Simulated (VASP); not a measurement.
# Pt3Pb (Pm-3m) in VASP: single point with r2SCAN

Aim: the single point of Pt3Pb with r2SCAN.

Program: VASP 6.6.1. These are calculated values, not measurements. Logs are shortened: lines on timing, memory, paths and dates and some standing lists are left out, and cuts for length are marked.

### 1 The cell of the first run

It takes space group Pm-3m (No. 221, cubic). The conventional cell has a = 4.273 Å, b = 4.273 Å, c = 4.273 Å, α = 90.00°, β = 90.00°, γ = 90.00°. Within 4.0 Å of Pt (site symmetry 4/mmm) lie 8 Pt at 3.02 Å and 4 Pb at 3.02 Å. Within 4.0 Å of Pb (site symmetry m-3m) lie 12 Pt at 3.02 Å.

### 2 Single point, r2SCAN

Input file POSCAR:

```
Pt3Pb
1.0
    4.2725470000      0.0000000000      0.0000000000
    0.0000000000      4.2725470000      0.0000000000
    0.0000000000      0.0000000000      4.2725470000
Pt Pb
3 1
Direct
    0.0000000000      0.5000000000      0.5000000000
    0.5000000000      0.0000000000      0.5000000000
    0.5000000000      0.5000000000      0.0000000000
    0.0000000000      0.0000000000      0.0000000000
```

Input file INCAR.step1:

```
PREC = Accurate
ENCUT = 550
ISMEAR = 1
SIGMA = 0.0167
LREAL = F
LASPH = T
NELM = 120
NBANDS = 30
GGA = PE
ALGO = Normal
EDIFF = 1E-5
LWAVE = T
LCHARG = F
GGA_COMPAT = F
```

Input file INCAR.step2:

```
PREC = Accurate
ENCUT = 550
EDIFF = 1E-6
ISMEAR = 1
SIGMA = 0.0167
LREAL = F
LASPH = T
NELM = 120
ALGO = Normal
ISIF = 2
LWAVE = F
LCHARG = T
METAGGA = R2SCAN
LMIXTAU = T
LELF = T
LVHAR = T
NBANDS = 30
ISTART = 1
GGA_COMPAT = F
```

Input file KPOINTS:

```
regular mesh
0
Gamma
  6 6 6
```

Potentials or basis: VASP PAW PBE potentials, release 64 (Pt, Pb_d).

On the command line:

```sh
> cat potpaw_PBE.64/Pt/POTCAR potpaw_PBE.64/Pb_d/POTCAR > POTCAR
> cp INCAR.step1 INCAR
> mpirun -np 1 vasp_std > vasp.out
> cp INCAR.step2 INCAR
> mpirun -np 1 vasp_std > vasp.out
```

OUTCAR:

```text
PREC = Accurate
   ENCUT = 550
   EDIFF = 1E-6
   ISMEAR = 1
   LREAL = F
   LASPH = T
   NELM = 120
   ISIF = 2
   METAGGA = R2SCAN
   ISTART = 1

 ion  position               nearest neighbor table
   1  0.000  0.500  0.500-   2 3.02   3 3.02   4 3.02   3 3.02   4 3.02   2 3.02   4 3.02   4 3.02
                             2 3.02   3 3.02   3 3.02   2 3.02
   2  0.500  0.000  0.500-   1 3.02   3 3.02   4 3.02   3 3.02   4 3.02   1 3.02   3 3.02   3 3.02
                             1 3.02   4 3.02   4 3.02   1 3.02
   3  0.500  0.500  0.000-   1 3.02   2 3.02   4 3.02   1 3.02   2 3.02   2 3.02   4 3.02   2 3.02
                             1 3.02   4 3.02   1 3.02   4 3.02
   4  0.000  0.000  0.000-   1 3.02   2 3.02   3 3.02   1 3.02   2 3.02   1 3.02   3 3.02   1 3.02
                             2 3.02   3 3.02   2 3.02   3 3.02

  LATTYP: Found a simple cubic cell.
 ALAT       =     4.2725470000

  Lattice vectors:

 A1 = (   4.2725470000,   0.0000000000,   0.0000000000)
 A2 = (   0.0000000000,   4.2725470000,   0.0000000000)
 A3 = (   0.0000000000,   0.0000000000,   4.2725470000)

Analysis of symmetry for initial positions (statically):
=====================================================================
 Subroutine PRICEL returns:
 Original cell was already a primitive cell.

 Routine SETGRP: Setting up the symmetry group for a
 simple cubic supercell.

 Subroutine GETGRP returns: Found 48 space group operations
 (whereof 48 operations were pure point group operations)
 out of a pool of 48 trial point group operations.

The static configuration has the point symmetry O_h .

Analysis of symmetry for dynamics (positions and initial velocities):
=====================================================================
 Subroutine PRICEL returns:
 Original cell was already a primitive cell.

 Routine SETGRP: Setting up the symmetry group for a
 simple cubic supercell.

 Subroutine GETGRP returns: Found 48 space group operations
 (whereof 48 operations were pure point group operations)
 out of a pool of 48 trial point group operations.

The dynamic configuration has the point symmetry O_h .

 Subroutine INISYM returns: Found 48 space group operations
 (whereof 48 operations are pure point group operations),
 and found     1 'primitive' translations

----------------------------------------------------------------------------------------

                                     Primitive cell

  volume of cell :      77.9939

  direct lattice vectors                    reciprocal lattice vectors
     4.272547000  0.000000000  0.000000000     0.234052428  0.000000000  0.000000000
     0.000000000  4.272547000  0.000000000     0.000000000  0.234052428  0.000000000
     0.000000000  0.000000000  4.272547000     0.000000000  0.000000000  0.234052428

  length of vectors
     4.272547000  4.272547000  4.272547000     0.234052428  0.234052428  0.234052428

  position of ions in fractional coordinates (direct lattice)
     0.000000000  0.500000000  0.500000000
     0.500000000  0.000000000  0.500000000
     0.500000000  0.500000000  0.000000000
     0.000000000  0.000000000  0.000000000

  ion indices of the primitive-cell ions
   primitive index   ion index
                 1           1
                 2           2
                 3           3
                 4           4

----------------------------------------------------------------------------------------

 KPOINTS: regular mesh

Automatic generation of k-mesh.
 Grid dimensions read from file:
 generate k-points for:    6    6    6

 Generating k-lattice:

  Cartesian coordinates                     Fractional coordinates (reciprocal lattice)
     0.039008738  0.000000000  0.000000000     0.166666667  0.000000000  0.000000000
     0.000000000  0.039008738  0.000000000     0.000000000  0.166666667  0.000000000
     0.000000000  0.000000000  0.039008738     0.000000000  0.000000000  0.166666667

  Length of vectors
     0.039008738  0.039008738  0.039008738

  Shift w.r.t. Gamma in fractional coordinates (k-lattice)
     0.000000000  0.000000000  0.000000000

 Subroutine IBZKPT returns following result:
 ===========================================

 Found     20 irreducible k-points:

 Following reciprocal coordinates:
            Coordinates               Weight
  0.000000  0.000000  0.000000      1.000000
  0.166667  0.000000  0.000000      6.000000
  0.333333  0.000000  0.000000      6.000000
  0.500000  0.000000  0.000000      3.000000
  0.166667  0.166667  0.000000     12.000000
  0.333333  0.166667  0.000000     24.000000
[... 12 lines left out ...]
  0.500000  0.500000  0.333333      6.000000
  0.500000  0.500000  0.500000      1.000000
   k-points           NKPTS =     20   k-points in BZ     NKDIM =     20   number of bands    NBANDS=     30
   number of dos      NEDOS =    301   number of ions     NIONS =      4
   total plane-waves  NPLWV =  46656
   dimension x,y,z NGX =    36 NGY =   36 NGZ =   36
   dimension x,y,z NGXF=    72 NGYF=   72 NGZF=   72
   ions per type =               3   1
   NGX,Y,Z   is equivalent  to a cutoff of  14.01, 14.01, 14.01 a.u.
   NGXF,Y,Z  is equivalent  to a cutoff of  28.02, 28.02, 28.02 a.u.
 SYSTEM =  unknown system
   PREC   = accura    normal or accurate (medium, high low for compatibility)
   ISTART =      1    job   : 0-new  1-cont  2-samecut
   ICHARG =      0    charge: 1-file 2-atom 10-const
   ISPIN  =      1    spin polarized calculation?
   LNONCOLLINEAR =      F non collinear calculations
   LSORBIT =      F    spin-orbit coupling
   LASPH  =      T    aspherical Exc in radial PAW
   ENCUT  =  550.0 eV  40.42 Ry    6.36 a.u.   8.17  8.17  8.17*2*pi/ulx,y,z
   NELM   =    120;   NELMIN=  2; NELMDL=  0     # of ELM steps
   EDIFF  = 0.1E-05   stopping-criterion for ELM
   LREAL  =      F    real-space projection
   EDIFFG = 0.1E-04   stopping-criterion for IOM
   NSW    =      0    number of steps for IOM
   IBRION =     -1    ionic relax: 0-MD 1-quasi-New 2-CG
   NFREE  =      0    steps in history (QN), initial steepest desc. (CG)
   ISIF   =      2    stress and relaxation
   ISYM   =      2    0-nonsym 1-usesym 2-fastsym
   POTIM  = 0.5000    time-step for ionic-motion
   TEBEG  =    0.0;   TEEND  =   0.0 temperature during run
   PSTRESS=    0.0 pullay stress
   NELECT =      44.0000    total number of electrons
   NUPDOWN=      -1.0000    fix difference up-down
   EMIN   =  10.00;   EMAX   =-10.00  energy-range for DOS
   EFERMI =   0.00;   METHOD = LEGACY
   ISMEAR =     1;   SIGMA  =   0.02  broadening in eV -4-tet -1-fermi 0-gaus
   EFERMI_NEDOS =   21; number of points for ismear=-14 and -15
   IALGO  =     38    algorithm
   IMIX   =      4    mixing-type and parameters
     AMIX     =   0.40;   BMIX     =  1.00
     AMIX_MAG =   1.60;   BMIX_MAG =  1.00
  volume/ion in A,a.u.               =      19.50       131.58
  Fermi-wavevector in a.u.,A,eV,Ry     =   1.352713  2.556256 24.896368  1.829831
  Thomas-Fermi vector in A             =   2.480028
   LORBIT       =      0    0 simple, 1 ext, 2 COOP (PROOUT), +10 PAW based schemes
   METAGGA = R2SCAN    functional components
   LHFCALC =     F    Hartree Fock is set to
   AEXX    =    0.0000 exact exchange contribution
   IVDW    =     0    specifies the selected vdW correction
   LEPSILON=     F    determine dielectric tensor
   LRPA    =     F    only Hartree local field effects (RPA)
 non-spin polarized calculation
 Methfessel and Paxton  Order N= 1 SIGMA  =   0.02
  energy-cutoff  :      550.00
  volume of cell :       77.99
 maximum number of plane-waves:      2301
 NGX is ok and might be reduce to    36
   NGX = 17   NGY = 17   NGZ = 17

 number of electron      44.0000007 magnetization

 Free energy of the ion-electron system (eV)
  ---------------------------------------------------
  ext. energy  EPLUGINS =         0.00000000
  ---------------------------------------------------
  free energy    TOTEN  =      -210.67692901 eV

  energy without entropy =     -210.67628908  energy(sigma->0) =     -210.67671570

 E-fermi :   8.6353     XC(G=0): -13.0062

 val. band max:        8.6345895245   @ k =   0.5000   0.5000   0.3333
 cond. band min:       8.6356948028   @ k =   0.0000   0.0000   0.0000
 fundamental gap:      0.0011052782
 Fermi energy:         8.6352703607

 k-point     1 :       0.0000    0.0000    0.0000
  band No.  band energies     occupation
      1      -8.9729      2.00000
      2      -8.9729      2.00000
      3      -8.9455      2.00000
      4      -8.9455      2.00000
      5      -8.9455      2.00000
      6      -2.6291      2.00000
[... 22 lines left out ...]
     29      16.5007      0.00000
     30      16.5007      0.00000

 k-point     2 :       0.1667    0.0000    0.0000
  band No.  band energies     occupation
      1      -8.9677      2.00000
      2      -8.9577      2.00000
      3      -8.9444      2.00000
      4      -8.9416      2.00000
      5      -8.9416      2.00000
      6      -2.3835      2.00000
[... 22 lines left out ...]
     29      16.4292      0.00000
     30      17.1390      0.00000

 k-point     3 :       0.3333    0.0000    0.0000
  band No.  band energies     occupation
      1      -8.9572      2.00000
      2      -8.9422      2.00000
      3      -8.9337      2.00000
      4      -8.9337      2.00000
      5      -8.9273      2.00000
      6      -1.7326      2.00000
[... 22 lines left out ...]
     29      15.9604      0.00000
     30      16.5145      0.00000

 k-point     4 :       0.5000    0.0000    0.0000
  band No.  band energies     occupation
      1      -8.9520      2.00000
      2      -8.9411      2.00000
      3      -8.9297      2.00000
      4      -8.9297      2.00000
      5      -8.9121      2.00000
      6      -1.2266      2.00000
[... 484 lines left out ...]
     29      19.3497      0.00000
     30      20.1419      0.00000

 k-point    19 :       0.5000    0.5000    0.3333
  band No.  band energies     occupation
      1      -8.9739      2.00000
      2      -8.9635      2.00000
      3      -8.9635      2.00000
      4      -8.8968      2.00000
      5      -8.8832      2.00000
      6      -0.7425      2.00000
[... 22 lines left out ...]
     29      19.9974      0.00000
     30      21.5623      0.00000

 k-point    20 :       0.5000    0.5000    0.5000
  band No.  band energies     occupation
      1      -8.9748      2.00000
      2      -8.9748      2.00000
      3      -8.9748      2.00000
      4      -8.8858      2.00000
      5      -8.8858      2.00000
      6      -0.8047      2.00000
[... 22 lines left out ...]
     29      21.4049      0.00000
     30      21.4049      0.00000

------------------------ aborting loop because EDIFF is reached ----------------------------------------

  FORCE on cell =-STRESS in cart. coord.  units (eV):
  Direction    XX          YY          ZZ          XY          YZ          ZX
  --------------------------------------------------------------------------------------
  -------------------------------------------------------------------------------------
  Total       -8.1761631     -8.1761631     -8.1761631     -0.0000000     -0.0000000      0.0000000
  in kB     -167.9575702   -167.9575702   -167.9575702     -0.0000000     -0.0000000      0.0000000
  external PRESSURE =    -167.9575702 kB  Pullay stress =       0.0000000 kB

 VOLUME and BASIS-vectors are now :
 -----------------------------------------------------------------------------
  energy-cutoff  :      550.00
  volume of cell :       77.99
      direct lattice vectors                 reciprocal lattice vectors
     4.272547000  0.000000000  0.000000000     0.234052428  0.000000000  0.000000000
     0.000000000  4.272547000  0.000000000     0.000000000  0.234052428  0.000000000
     0.000000000  0.000000000  4.272547000     0.000000000  0.000000000  0.234052428

 POSITION                                       TOTAL-FORCE (eV/Angst)
 -----------------------------------------------------------------------------------
      0.00000      2.13627      2.13627         0.000000      0.000000      0.000000
      2.13627      0.00000      2.13627         0.000000      0.000000      0.000000
      2.13627      2.13627      0.00000         0.000000      0.000000      0.000000
      0.00000      0.00000      0.00000         0.000000      0.000000      0.000000
 -----------------------------------------------------------------------------------
    total drift:                                0.000000      0.000000      0.000000

  FREE ENERGIE OF THE ION-ELECTRON SYSTEM (eV)
  ---------------------------------------------------
  free  energy   TOTEN  =      -210.6769290074 eV

  energy  without entropy=     -210.6762890836  energy(sigma->0) =     -210.67671570
```

It took 6.2 min on 1 thread of Intel Xeon 8259CL, shared host; peak memory 0.24 GiB.

What came out:

- Free energy: -210.6769 eV
- Pressure: -16.8 GPa
- Band gap on the k mesh: zero (bands 22 and 23 overlap by 0.36 eV)

Levels at points of the mesh, in eV from the Fermi level:
```csv
k point,band 19,band 20,band 21,band 22,band 23,band 24,band 25,band 26
"(0.00, 0.00, 0.00)",-0.46,-0.46,-0.46,0.00,0.00,0.00,0.68,5.33
"(0.50, 0.00, 0.00)",-1.95,-1.90,-1.02,0.00,0.72,3.86,3.86,4.98
"(0.50, 0.50, 0.00)",-1.95,-1.71,-1.50,-1.40,0.68,0.68,4.69,6.24
"(0.50, 0.50, 0.50)",-1.65,-1.65,-0.50,-0.35,-0.35,-0.35,0.04,2.97
```

Caveat: the cell stands under tension; the PAW data sets were made with another functional, which shifts forces and pressure a little; spin-orbit coupling is left out, which moves the levels of the heavy elements.
